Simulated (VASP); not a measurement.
# Ga (P6/mmm) in VASP: notebook

The runs below take Ga through relaxation of cell and atoms, with PBEsol.

Program: VASP 6.6.1. These are calculated values, not measurements. Logs are shortened: lines on timing, memory, paths and dates and some standing lists are left out, and cuts for length are marked.

### 1 The cell of the first run

It takes space group P6/mmm (No. 191, hexagonal). Conventional cell: a = 4.653 Å, b = 4.653 Å, c = 2.885 Å, α = 90.00°, β = 90.00°, γ = 120.00°. Within 3.8 Å of Ga (site symmetry 6/mmm) lie 14 Ga at 2.88 to 3.05 Å. Within 3.5 Å of Ga (site symmetry -6m2) lie 11 Ga at 2.69 to 3.05 Å.

This isn't the form of Ga at room conditions, which is orthorhombic.

### 2 Relaxation of cell and atoms, PBEsol, target pressure -0.12 GPa, at which the enthalpy is minimised

Input file INCAR:

```
SYSTEM = Ga
ALGO     = Normal         ! electronic algorithm
EDIFF    = 1E-7           ! SCF threshold, eV
EDIFFG   = -0.005         ! ionic threshold
ENCUT    = 600            ! plane-wave cutoff, eV
GGA      = PS             ! functional
IBRION   = 2              ! ionic algorithm
ISIF     = 3              ! what is computed and relaxed
ISMEAR   = -1             ! smearing method
LASPH    = .TRUE.         ! aspherical terms in the spheres
LCHARG   = .FALSE.        ! write CHGCAR
LREAL    = .FALSE.        ! projectors in reciprocal space
LWAVE    = .FALSE.        ! write WAVECAR
NELM     = 80             ! most SCF steps
NSW      = 60             ! ionic steps
PREC     = Accurate       ! precision mode
PSTRESS  = -1.2         
SIGMA    = 0.1            ! smearing width, eV
```

Input file KPOINTS:

```
k-points
0
G
  8 8 11
  0 0 0
```

Input file POSCAR:

```
Ga
1.0
    4.6530885033      0.0000000000      0.0000000000
   -2.3265442516      4.0296928499      0.0000000000
    0.0000000000      0.0000000000      2.8849148720
Ga
3
Direct
    0.0000000000      0.0000000000      0.0000000000
    0.3333333333      0.6666666667      0.5000000000
    0.6666666667      0.3333333333      0.5000000000
```

Potentials or basis: VASP PAW PBE potentials, release 64 (Ga_d).

The run is started by

```sh
cat potpaw_PBE.64/Ga_d/POTCAR > POTCAR
mpirun -np 1 vasp_std > vasp.out
```

OUTCAR:

```text
SYSTEM = Ga
   EDIFF = 1E-7
   EDIFFG = -0.005
   ENCUT = 600
   GGA = PS
   IBRION = 2
   ISIF = 3
   ISMEAR = -1
   LASPH = .TRUE.
   LREAL = .FALSE.
   NELM = 80
   NSW = 60
   PREC = Accurate
   PSTRESS = -1.2

 ion  position               nearest neighbor table
   1  0.000  0.000  0.000-
   2  0.333  0.667  0.500-   3 2.69   3 2.69   3 2.69
   3  0.667  0.333  0.500-   2 2.69   2 2.69   2 2.69

  LATTYP: Found a hexagonal cell.
 ALAT       =     4.6530885033
 C/A-ratio  =     0.6200000000

  Lattice vectors:

 A1 = (   4.6530885033,   0.0000000000,   0.0000000000)
 A2 = (  -2.3265442516,   4.0296928499,   0.0000000000)
 A3 = (   0.0000000000,   0.0000000000,   2.8849148720)

Analysis of symmetry for initial positions (statically):
=====================================================================
 Subroutine PRICEL returns:
 Original cell was already a primitive cell.

 Routine SETGRP: Setting up the symmetry group for a
 hexagonal supercell.

 Subroutine GETGRP returns: Found 24 space group operations
 (whereof 24 operations were pure point group operations)
 out of a pool of 24 trial point group operations.

The static configuration has the point symmetry D_6h.

Analysis of symmetry for dynamics (positions and initial velocities):
=====================================================================
 Subroutine PRICEL returns:
 Original cell was already a primitive cell.

 Routine SETGRP: Setting up the symmetry group for a
 hexagonal supercell.

 Subroutine GETGRP returns: Found 24 space group operations
 (whereof 24 operations were pure point group operations)
 out of a pool of 24 trial point group operations.

The dynamic configuration has the point symmetry D_6h.

 Subroutine INISYM returns: Found 24 space group operations
 (whereof 24 operations are pure point group operations),
 and found     1 'primitive' translations

----------------------------------------------------------------------------------------

                                     Primitive cell

  volume of cell :      54.0936

  direct lattice vectors                    reciprocal lattice vectors
     4.653088503  0.000000000  0.000000000     0.214911021  0.124078936  0.000000000
    -2.326544252  4.029692850  0.000000000     0.000000000  0.248157871  0.000000000
     0.000000000  0.000000000  2.884914872     0.000000000  0.000000000  0.346630679

[... 101 lines left out ...]
   EFERMI_NEDOS =   21; number of points for ismear=-14 and -15
   IALGO  =     38    algorithm
   IMIX   =      4    mixing-type and parameters
     AMIX     =   0.40;   BMIX     =  1.00
     AMIX_MAG =   1.60;   BMIX_MAG =  1.00
  volume/ion in A,a.u.               =      18.03       121.68
  Fermi-wavevector in a.u.,A,eV,Ry     =   1.467960  2.774043 29.319292  2.154907
  Thomas-Fermi vector in A             =   2.583515
   LORBIT       =      0    0 simple, 1 ext, 2 COOP (PROOUT), +10 PAW based schemes
   GGA     = PS    functional components
   LHFCALC =     F    Hartree Fock is set to
   AEXX    =    0.0000 exact exchange contribution
   IVDW    =     0    specifies the selected vdW correction
   LEPSILON=     F    determine dielectric tensor
   LRPA    =     F    only Hartree local field effects (RPA)
 conjugate gradient relaxation of ions
 non-spin polarized calculation
  energy-cutoff  :      600.00
  volume of cell :       54.09
 maximum number of plane-waves:      1830
 NGX is ok and might be reduce to    40
   NGX = 19   NGY = 19   NGZ = 11

--------------------------------------- Ionic step        1  -------------------------------------------

 number of electron      39.0000014 magnetization

 Free energy of the ion-electron system (eV)
  ---------------------------------------------------
  ext. energy  EPLUGINS =         0.00000000
  ---------------------------------------------------
  free energy    TOTEN  =        -9.92300645 eV

  energy without entropy =       -9.87124492  energy(sigma->0) =       -9.89712569

------------------------ aborting loop because EDIFF is reached ----------------------------------------

  FORCE on cell =-STRESS in cart. coord.  units (eV):
  Direction    XX          YY          ZZ          XY          YZ          ZX
  --------------------------------------------------------------------------------------
  -------------------------------------------------------------------------------------
  Total       -0.0783831     -0.0783831      0.1062774     -0.0000000     -0.0000000      0.0000000
  in kB       -2.3215966     -2.3215966      3.1477849     -0.0000000     -0.0000000      0.0000000
  external PRESSURE =       0.7015305 kB  Pullay stress =      -1.2000000 kB
[... 100 lines left out ...]
  energy  without entropy=       -9.8744239841  energy(sigma->0) =       -9.89936149

  enthalpy is  TOTEN    =        -9.9649976640 eV   P V=       -0.0406986582

[... ionic steps 4 to 15 ...]

--------------------------------------- Ionic step       16  -------------------------------------------

 number of electron      38.9999987 magnetization

------------------------ aborting loop because EDIFF is reached ----------------------------------------
[... 73 lines left out ...]
--------------------------------------- Ionic step       18  -------------------------------------------

 number of electron      38.9999986 magnetization

 Free energy of the ion-electron system (eV)
  ---------------------------------------------------
  ext. energy  EPLUGINS =         0.00000000
  ---------------------------------------------------
  free energy    TOTEN  =        -9.92550103 eV

  energy without entropy =       -9.87952445  energy(sigma->0) =       -9.90251274

 E-fermi :   5.8407     XC(G=0): -11.3524

 val. band max:        5.8095514033   @ k =   0.3750   0.2500   0.0000
 cond. band min:       5.8490795469   @ k =   0.2500   0.2500   0.0000
 fundamental gap:      0.0395281436
 Fermi energy:         5.8406713635

 k-point     1 :       0.0000    0.0000    0.0000
  band No.  band energies     occupation
      1      -9.3027      2.00000
      2      -9.1105      2.00000
      3      -9.1105      2.00000
      4      -9.0960      2.00000
      5      -9.0727      2.00000
      6      -9.0291      2.00000
[... 613 lines left out ...]
     22      10.0282      0.00000
     23      10.1631      0.00000

 [... further k-points ...]

------------------------ aborting loop because EDIFF is reached ----------------------------------------

  FORCE on cell =-STRESS in cart. coord.  units (eV):
  Direction    XX          YY          ZZ          XY          YZ          ZX
  --------------------------------------------------------------------------------------
  -------------------------------------------------------------------------------------
  Total       -0.0512149     -0.0512149     -0.0394109     -0.0000000      0.0000000      0.0000000
  in kB       -1.5108736     -1.5108736     -1.1626466     -0.0000000      0.0000000      0.0000000
  external PRESSURE =      -0.1947979 kB  Pullay stress =      -1.2000000 kB
[... 22 lines left out ...]
  energy  without entropy=       -9.8795244479  energy(sigma->0) =       -9.90251274

  enthalpy is  TOTEN    =        -9.9661780950 eV   P V=       -0.0406770675

 reached required accuracy - stopping structural energy minimisation
```

OSZICAR:

```text
N       E                     dE             d eps       ncg     rms          rms(c)
DAV:   1     0.213546541286E+03    0.21355E+03   -0.21969E+04  2920   0.348E+03
DAV:   2     0.833153723604E+01   -0.20522E+03   -0.20336E+03  2956   0.486E+02
DAV:   3    -0.968293837425E+01   -0.18014E+02   -0.17940E+02  3082   0.128E+02
DAV:   4    -0.100550265945E+02   -0.37209E+00   -0.36998E+00  3173   0.211E+01
[... 163 lines left out ...]
DAV:   2    -0.992552634058E+01    0.62946E-04   -0.15105E-04  3369   0.226E-01    0.301E-02
DAV:   3    -0.992550145854E+01    0.24882E-04   -0.39537E-05  3695   0.136E-01    0.603E-03
DAV:   4    -0.992550096343E+01    0.49511E-06   -0.87048E-06  2868   0.914E-02    0.176E-03
DAV:   5    -0.992550101522E+01   -0.51788E-07   -0.21765E-06  3152   0.277E-02    0.953E-04
DAV:   6    -0.992550102754E+01   -0.12323E-07   -0.41140E-07  2416   0.142E-02
  18 F= -.99661781E+01 E0= -.99431898E+01  d E =-.445959E-04
```

CONTCAR:

```text
Ga
   1.00000000000000
     4.6143720286416503   -0.0000000000009891    0.0000000000000001
    -2.3071860142720979    3.9961633993020298    0.0000000000000003
     0.0000000000000000   -0.0000000000000000    2.9452565344335691
  Ga
     3
Direct
     0.0000000000000000    0.0000000000000000    0.0000000000000000
     0.3333333332999970    0.6666666667000030    0.5000000000000000
     0.6666666667000030    0.3333333332999970    0.5000000000000000

  0.00000000E+00  0.00000000E+00  0.00000000E+00
  0.00000000E+00  0.00000000E+00  0.00000000E+00
  0.00000000E+00  0.00000000E+00  0.00000000E+00
```

Run time: 6.7 min. Hardware: 1 thread of AMD EPYC 9R45 (Zen 5), shared host; peak memory 0.21 GiB.

What came out:

```
Free energy                                                : -9.9255 eV
Relaxed volume                                             : 18.10 Å³/atom
Relaxed cell                                               : a = 4.614 Å, b = 4.614 Å, c = 2.945 Å, α = 90.00°, β = 90.00°, γ = 120.00°
Space group after relaxing (to 0.1 Å)                      : P6/mmm (No. 191)
Energy change on relaxing (the run minimises the enthalpy) : -0.8 meV/atom
Ionic steps                                                : 18
Pressure after relaxing                                    : -0.1 GPa
Band gap on the k mesh                                     : zero (an odd number of electrons rules out a gap without spin polarisation)
```

Step by step:
```csv
step,energy change (eV),largest force (eV/Å),pressure (GPa),volume (Å³)
1,0.0000,0.0000,-0.05,54.09
2,-0.0004,0.0000,-0.09,54.16
3,-0.0013,0.0000,-0.18,54.34
4,-0.0017,0.0000,-0.53,54.70
5,-0.0018,0.0000,-0.47,54.61
6,-0.0022,0.0000,-0.32,54.52
7,-0.0023,0.0000,-0.26,54.46
8,-0.0024,0.0000,-0.09,54.35
9,-0.0024,0.0000,-0.26,54.42
10,-0.0024,0.0000,-0.20,54.39
11,-0.0024,0.0000,-0.17,54.40
12,-0.0024,0.0000,-0.25,54.41
13,-0.0024,0.0000,-0.17,54.41
14,-0.0024,0.0000,-0.23,54.39
15,-0.0025,0.0000,-0.17,54.35
16,-0.0025,0.0000,-0.03,54.26
17,-0.0025,0.0000,-0.17,54.33
18,-0.0025,0.0000,-0.14,54.31
```

Final structure:
```
Ga
1.0
     4.61437    0.00000    0.00000
    -2.30719    3.99616    0.00000
     0.00000    0.00000    2.94526
Ga
3
Direct
  0.00000 0.00000 0.00000
  0.33333 0.66667 0.50000
  0.66667 0.33333 0.50000
```

Caveat: the cell is relaxed towards a set pressure, so the run minimises the enthalpy, not the energy; the highest band is partly filled, so the run has too few bands; the PAW data sets were made with another functional, which shifts forces and pressure a little.

### 3 Relaxation of cell and atoms, PBEsol, target pressure -0.12 GPa, at which the enthalpy is minimised

This run uses another cell than the first one, of 18.10 Å³/atom.

Input file INCAR:

```
  PREC = Accurate
  ENCUT = 600
  EDIFF = 1E-7
  ISMEAR = -1
  SIGMA = 0.1
  LREAL = False
  LASPH = True
  NELM = 60
  ALGO = Normal
  ISIF = 3
  LWAVE = False
  LCHARG = False
  GGA = PS
  IBRION = 2
  NSW = 32
  EDIFFG = -0.005
  PSTRESS = -1.2
```

Input file KPOINTS:

```
Automatic mesh
0
Gamma
  8 8 11
```

Input file POSCAR:

```
Ga
1.0
    4.6126372772      0.0000000000      0.0000000000
   -2.3063186386      3.9946610605      0.0000000000
    0.0000000000      0.0000000000      2.9469650557
Ga
3
Direct
    0.0000000000      0.0000000000      0.0000000000
    0.3333333333      0.6666666667      0.5000000000
    0.6666666667      0.3333333333      0.5000000000
```

Potentials or basis: VASP PAW PBE potentials, release 64 (Ga_d).

The run is started by

```sh
cat potpaw_PBE.64/Ga_d/POTCAR > POTCAR
mpirun -np 1 vasp_std > vasp.out
```

It took 41 s on 1 thread of AMD EPYC 9R45 (Zen 5), shared host; peak memory 0.2 GiB.

It converged, with:

```
Free energy             : -9.9256 eV
Pressure after relaxing : -0.1 GPa
Band gap on the k mesh  : zero (an odd number of electrons rules out a gap without spin polarisation)
```

Final structure:
```yaml
crystal:
  lattice:
    - [4.61264, 0.00000, 0.00000]
    - [-2.30632, 3.99466, 0.00000]
    - [0.00000, 0.00000, 2.94697]
  atoms:
    - { symbol: Ga, position: [0.00000, 0.00000, 0.00000] }
    - { symbol: Ga, position: [0.33333, 0.66667, 0.50000] }
    - { symbol: Ga, position: [0.66667, 0.33333, 0.50000] }
```

Levels at points of the mesh, in eV from the Fermi level:
```
           k point  band 16  band 17  band 18  band 19  band 20  band 21  band 22  band 23
(0.00, 0.00, 0.00)   -11.44    -2.58    -2.31    -1.34    -1.34    -1.16    -1.16     5.03
(0.50, 0.00, 0.00)    -9.01    -9.00    -4.28    -3.91     4.75     5.00     5.80     6.10
```

Caveat: the cell is relaxed towards a set pressure, so the run minimises the enthalpy, not the energy; the highest band is partly filled, so the run has too few bands; the PAW data sets were made with another functional, which shifts forces and pressure a little.

The gap in the log of VASP goes by the Fermi energy; the results here count the filled bands.